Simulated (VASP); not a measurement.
Method: PBEsol GGA with spin-orbit coupling, VASP's PBE PAW potentials (set 64) (plane waves; VASP 6.6.1).

The input files of a VASP run:

### POSCAR
```
BaTiO3
1
    3.9567377127     0.0000000000     0.0000000000
    0.0000000000     2.8417616721     2.8551207978
    0.0000000000    -2.8417616721     2.8551207978
Ba Ti O
1 1 3
Direct
  0.0000000000   0.0040722077   0.0040722077
  0.5000000000   0.5178496495   0.5178496495
  0.5000000000   0.9800500621   0.4905255947
  0.5000000000   0.4905255947   0.9800500621
  0.0000000000   0.4873924861   0.4873924861
```

INCAR:
```
ALGO = Normal
EDIFF = 1E-6
ENCUT = 520
GGA = PS
GGA_COMPAT = .False.
ISMEAR = 0
LASPH = .True.
LCHARG = .False.
LMAXMIX = 4
LREAL = .False.
LSORBIT = .True.
LWAVE = .False.
MAGMOM = 0 0 0 0 0 0 0 0 0 0 0 0 0 0 0
NELM = 100
PREC = Accurate
SIGMA = 0.05
SYSTEM = BaTiO3
```

KPOINTS_OPT:
```
k-points along high-symmetry lines
5
Line-mode
Reciprocal
  0.000000   0.000000   0.000000 ! GAMMA
  0.000000   0.500000   0.500000 ! Y

  0.000000   0.500000   0.500000 ! Y
  0.000000   0.502211   0.497789 ! C_0

  0.000000   0.497789  -0.497789 ! SIGMA_0
  0.000000   0.000000   0.000000 ! GAMMA

  0.000000   0.000000   0.000000 ! GAMMA
  0.500000   0.000000   0.000000 ! Z

  0.500000   0.000000   0.000000 ! Z
  0.500000   0.497789  -0.497789 ! A_0

  0.500000   0.502211   0.497789 ! E_0
  0.500000   0.500000   0.500000 ! T

  0.500000   0.500000   0.500000 ! T
  0.000000   0.500000   0.500000 ! Y

  0.000000   0.000000   0.000000 ! GAMMA
  0.000000   0.500000   0.000000 ! S

  0.000000   0.500000   0.000000 ! S
  0.500000   0.500000   0.000000 ! R

  0.500000   0.500000   0.000000 ! R
  0.500000   0.000000   0.000000 ! Z

  0.500000   0.000000   0.000000 ! Z
  0.500000   0.500000   0.500000 ! T
```

KPOINTS:
```
Automatic mesh
0
Gamma
5 5 5
0 0 0
```

POTCAR, in this order: Ba_sv Ti_sv O (PBE.64 set). Program: vasp_ncl.

The resulting files:

**OSZICAR**
```
       N       E                     dE             d eps       ncg     rms          rms(c)
DAV:   1     0.512898529653E+03    0.51290E+03   -0.20206E+04  4320   0.181E+03
DAV:   2     0.279412933835E+02   -0.48496E+03   -0.46255E+03  4864   0.520E+02
DAV:   3    -0.474179272983E+02   -0.75359E+02   -0.73921E+02  5888   0.192E+02
DAV:   4    -0.519708771009E+02   -0.45529E+01   -0.45462E+01  6232   0.458E+01
DAV:   5    -0.521959092912E+02   -0.22503E+00   -0.22494E+00  6232   0.846E+00    0.241E+01
DAV:   6    -0.421838090912E+02    0.10012E+02   -0.60010E+01  6504   0.783E+01    0.102E+01
DAV:   7    -0.423752286766E+02   -0.19142E+00   -0.11452E+01  6120   0.267E+01    0.687E+00
DAV:   8    -0.421947777173E+02    0.18045E+00   -0.90726E-01  6272   0.105E+01    0.274E+00
DAV:   9    -0.422083664828E+02   -0.13589E-01   -0.22296E-01  5384   0.324E+00    0.958E-01
DAV:  10    -0.422082388924E+02    0.12759E-03   -0.78601E-02  5936   0.233E+00    0.498E-01
DAV:  11    -0.422053976958E+02    0.28412E-02   -0.11476E-02  6368   0.102E+00    0.792E-02
DAV:  12    -0.422053521119E+02    0.45584E-04   -0.10109E-03  5480   0.286E-01    0.401E-02
DAV:  13    -0.422053324726E+02    0.19639E-04   -0.14699E-04  6432   0.129E-01    0.276E-02
DAV:  14    -0.422053365060E+02   -0.40334E-05   -0.30396E-05  6336   0.538E-02    0.207E-02
DAV:  15    -0.422053314947E+02    0.50114E-05   -0.19875E-05  5344   0.319E-02    0.595E-03
DAV:  16    -0.422053315173E+02   -0.22683E-07   -0.44792E-06  5408   0.187E-02
   1 F= -.42205332E+02 E0= -.42205332E+02  d E =-.139014E-31  mag=    -0.0000     0.0000    -0.0000
       N       E                     dE             ncg
       N       E                     dE             ncg
```

OUTCAR:
```
------------------------ aborting loop because EDIFF is reached ----------------------------------------
  FORCE on cell =-STRESS in cart. coord.  units (eV):
  Direction    XX          YY          ZZ          XY          YZ          ZX
  --------------------------------------------------------------------------------------
  Total        0.0974294      0.0835419      0.0407750      0.0000000      0.0000000      0.0000000
  in kB        2.4312030      2.0846610      1.0174794      0.0000000      0.0000000      0.0000000
  external PRESSURE =       1.8444478 kB  Pullay stress =       0.0000000 kB
  volume of cell :       64.21
      direct lattice vectors                 reciprocal lattice vectors
     3.956737713  0.000000000  0.000000000     0.252733457  0.000000000  0.000000000
     0.000000000  2.841761672  2.855120798     0.000000000  0.175947197  0.175123939
     0.000000000 -2.841761672  2.855120798     0.000000000 -0.175947197  0.175123939
 POSITION                                       TOTAL-FORCE (eV/Angst)
 -----------------------------------------------------------------------------------
      0.00000      0.00000      0.02325         0.000000      0.000000     -0.017619
      1.97837      0.00000      2.95705         0.000000      0.000000     -0.003453
      1.97837      1.39111      4.19867         0.000000     -0.000166      0.003404
      1.97837     -1.39111      4.19867         0.000000      0.000166      0.003404
      0.00000      0.00000      2.78313         0.000000      0.000000      0.014264
 -----------------------------------------------------------------------------------
    total drift:                                0.000000     -0.000000      0.000609
  FREE ENERGIE OF THE ION-ELECTRON SYSTEM (eV)
  ---------------------------------------------------
  free  energy   TOTEN  =       -42.2053315173 eV

  energy  without entropy=      -42.2053315173  energy(sigma->0) =      -42.20533152

 Ion:    1  E_soc:     -0.3865965

 Ion:    2  E_soc:     -0.0101476

 Ion:    3  E_soc:     -0.0002652

 Ion:    4  E_soc:     -0.0002652

 Ion:    5  E_soc:     -0.0002621
```
(Selected blocks of OUTCAR.)

The structure comes from a computed database's BaTiO3 entry (Amm2); how it stands against other phases isn't given here. It was relaxed first.
